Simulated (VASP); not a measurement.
Given:

```xyz
2
Lattice="0.0000 2.8671 2.7811 2.7811 0.0000 2.7811 2.7811 2.8671 0.0000" Properties=species:S:1:pos:R:3 pbc="T T T"
Zn     0.0000     0.0000     0.0000
Se     1.3906     1.4336     1.3906
```

Level of theory: PBE GGA, VASP's PBE PAW potentials (set 64) (plane waves; VASP). Run with 480 eV cut-off, 8×8×8 Γ-centred mesh, Gaussian smearing of 0.050 eV, potentials Zn Se.

**Question.** Give the stress tensor in GPa (positive for a compressed cell).

**Answer.** 
```
4.49  0.00  0.00
0.00  3.42  0.00
0.00  0.00  4.49
```
The pressure is its mean diagonal, 4.13 GPa.

The compound is ZnSe in the zinc blende structure. This cell was strained or had an atom moved on purpose.
